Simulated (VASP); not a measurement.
Calculation: TPSS meta-GGA, VASP's PBE PAW potentials (set 64) (plane waves; VASP).

A VASP calculation is set up with these files.

**POSCAR**
```
Li2Se
1
   -0.0000000000     2.9820290171     2.9820290171
    2.9820290171     0.0000000000     2.9820290171
    2.9820290171     2.9820290171    -0.0000000000
Li Se
2 1
Direct
  0.2500000000   0.2500000000   0.2500000000
  0.7500000000   0.7500000000   0.7500000000
  1.0000000000   0.0000000000   1.0000000000
```

File KPOINTS_OPT:
```
k-points along high-symmetry lines
10
Line-mode
Reciprocal
  0.000000   0.000000   0.000000 ! GAMMA
  0.500000   0.000000   0.500000 ! X

  0.500000   0.000000   0.500000 ! X
  0.625000   0.250000   0.625000 ! U

  0.375000   0.375000   0.750000 ! K
  0.000000   0.000000   0.000000 ! GAMMA

  0.000000   0.000000   0.000000 ! GAMMA
  0.500000   0.500000   0.500000 ! L

  0.500000   0.500000   0.500000 ! L
  0.500000   0.250000   0.750000 ! W

  0.500000   0.250000   0.750000 ! W
  0.500000   0.000000   0.500000 ! X
```

### INCAR
```
# general
SYSTEM  = Li2Se
PREC    = Accurate
ENCUT   = 520
LREAL   = .FALSE.
LASPH   = .TRUE.

# electronic loop
EDIFF   = 1E-7
NELM    = 100
ALGO    = Normal
LMAXMIX = 4
LMIXTAU = .TRUE.

# smearing
ISMEAR  = -5

# functional
METAGGA = TPSS

# ions
ISIF    = 2

# output
LWAVE   = .FALSE.
LCHARG  = .FALSE.
LORBIT  = 11
NEDOS   = 601

# other
LEFG    = .TRUE.
```

KPOINTS:
```
Automatic mesh
0
Gamma
7 7 7
0 0 0
```

POTCAR, in this order: Li_sv Se (PBE.64 set). Program: vasp_std.

Output

File OSZICAR:
```
       N       E                     dE             d eps       ncg     rms          rms(c)
DAV:   1     0.342697770237E+02    0.34270E+02   -0.56033E+03   400   0.121E+03
DAV:   2    -0.143669524211E+02   -0.48637E+02   -0.46803E+02   586   0.252E+02
DAV:   3    -0.228711221955E+02   -0.85042E+01   -0.84386E+01   720   0.808E+01
DAV:   4    -0.237237802669E+02   -0.85266E+00   -0.84978E+00   654   0.319E+01
DAV:   5    -0.238092059541E+02   -0.85426E-01   -0.85331E-01   766   0.750E+00    0.440E+00
DAV:   6    -0.198132454052E+02    0.39960E+01   -0.16219E+01   400   0.469E+01    0.168E+00
DAV:   7    -0.211074017011E+02   -0.12942E+01   -0.90480E+00   592   0.324E+01    0.305E+00
DAV:   8    -0.204301477649E+02    0.67725E+00   -0.33060E+00   594   0.154E+01    0.110E+00
DAV:   9    -0.225670472018E+02   -0.21369E+01   -0.25524E+00   710   0.114E+01    0.308E+00
DAV:  10    -0.212734552340E+02    0.12936E+01   -0.74906E+00   456   0.209E+01    0.839E-01
DAV:  11    -0.211115872676E+02    0.16187E+00   -0.50120E-01   510   0.807E+00    0.527E-01
DAV:  12    -0.209349947004E+02    0.17659E+00   -0.32149E-01   560   0.593E+00    0.972E-01
DAV:  13    -0.210223094108E+02   -0.87315E-01   -0.17208E-01   572   0.616E+00    0.103E+00
DAV:  14    -0.209662247322E+02    0.56085E-01   -0.57447E-02   524   0.310E+00    0.705E-01
DAV:  15    -0.209522501370E+02    0.13975E-01   -0.47876E-02   600   0.162E+00    0.185E-01
DAV:  16    -0.210193264138E+02   -0.67076E-01   -0.99674E-02   552   0.432E+00    0.272E-01
DAV:  17    -0.210034639404E+02    0.15862E-01   -0.84395E-03   432   0.120E+00    0.232E-01
DAV:  18    -0.210204311362E+02   -0.16967E-01   -0.11039E-02   524   0.150E+00    0.289E-01
DAV:  19    -0.210228143179E+02   -0.23832E-02   -0.12059E-03   486   0.492E-01    0.224E-01
DAV:  20    -0.210312298820E+02   -0.84156E-02   -0.36016E-03   502   0.106E+00    0.171E-01
DAV:  21    -0.210347170468E+02   -0.34872E-02   -0.10678E-03   452   0.608E-01    0.132E-01
DAV:  22    -0.210380308306E+02   -0.33138E-02   -0.16089E-03   400   0.784E-01    0.689E-02
DAV:  23    -0.210392110887E+02   -0.11803E-02   -0.41455E-03   400   0.124E+00    0.194E-02
DAV:  24    -0.210393420655E+02   -0.13098E-03   -0.26389E-04   400   0.169E-01    0.306E-02
DAV:  25    -0.210382854090E+02    0.10567E-02   -0.57149E-04   400   0.429E-01    0.662E-02
DAV:  26    -0.210390510117E+02   -0.76560E-03   -0.25900E-04   400   0.296E-01    0.389E-02
DAV:  27    -0.210392377105E+02   -0.18670E-03   -0.57821E-05   488   0.123E-01    0.258E-02
DAV:  28    -0.210391659067E+02    0.71804E-04   -0.16135E-05   406   0.681E-02    0.295E-02
DAV:  29    -0.210392539908E+02   -0.88084E-04   -0.77947E-06   412   0.515E-02    0.235E-02
DAV:  30    -0.210394312740E+02   -0.17728E-03   -0.88382E-05   400   0.175E-01    0.118E-02
DAV:  31    -0.210394427408E+02   -0.11467E-04   -0.67082E-06   702   0.245E-02    0.719E-03
DAV:  32    -0.210394573154E+02   -0.14575E-04   -0.30510E-06   402   0.329E-02    0.499E-03
DAV:  33    -0.210394711618E+02   -0.13846E-04   -0.11246E-05   400   0.631E-02    0.206E-03
DAV:  34    -0.210394714131E+02   -0.25127E-06   -0.48653E-07   466   0.987E-03    0.854E-04
DAV:  35    -0.210394713496E+02    0.63479E-07   -0.65864E-07   404   0.148E-02
   1 F= -.21039471E+02 E0= -.21039471E+02  d E =0.000000E+00
       N       E                     dE             ncg
       N       E                     dE             ncg
       N       E                     dE             ncg
```

**OUTCAR**
```
------------------------ aborting loop because EDIFF is reached ----------------------------------------
  FORCE on cell =-STRESS in cart. coord.  units (eV):
  Direction    XX          YY          ZZ          XY          YZ          ZX
  --------------------------------------------------------------------------------------
  Total       -0.0317027     -0.0317027     -0.0317027      0.0000000      0.0000000      0.0000000
  in kB       -0.9577270     -0.9577270     -0.9577270      0.0000000      0.0000000      0.0000000
  external PRESSURE =      -0.9577270 kB  Pullay stress =       0.0000000 kB
  volume of cell :       53.04
      direct lattice vectors                 reciprocal lattice vectors
     0.000000000  2.982029017  2.982029017    -0.167671071  0.167671071  0.167671071
     2.982029017  0.000000000  2.982029017     0.167671071 -0.167671071  0.167671071
     2.982029017  2.982029017  0.000000000     0.167671071  0.167671071 -0.167671071
 POSITION                                       TOTAL-FORCE (eV/Angst)
 -----------------------------------------------------------------------------------
      1.49101      1.49101      1.49101         0.000000      0.000000     -0.000000
      4.47304      4.47304      4.47304        -0.000000     -0.000000      0.000000
      0.00000      0.00000      0.00000        -0.000000      0.000000     -0.000000
 -----------------------------------------------------------------------------------
    total drift:                                0.000000     -0.000000      0.000000
  FREE ENERGIE OF THE ION-ELECTRON SYSTEM (eV)
  ---------------------------------------------------
  free  energy   TOTEN  =       -21.0394713496 eV

  energy  without entropy=      -21.0394713496  energy(sigma->0) =      -21.03947135

 total charge

# of ion       s       p       d       tot
------------------------------------------
    1        2.020   0.056   0.000   2.077
    2        2.020   0.056   0.000   2.077
    3        1.406   2.521   0.004   3.932
--------------------------------------------------
tot          5.447   2.634   0.004   8.085

 Electric field gradients after diagonalization (V/A^2)
 (convention: |V_zz| > |V_xx| > |V_yy|)
----------------------------------------------------------------------
 ion       V_xx      V_yy      V_zz     asymmetry (V_yy - V_xx)/ V_zz
----------------------------------------------------------------------
   1      -0.004    -0.004     0.008       0.000
   2      -0.004    -0.004     0.008       0.000
   3       0.000     0.000    -0.001       0.000
```
(Selected blocks of OUTCAR.)

The compound is Li2Se in the antifluorite structure. It was relaxed first.
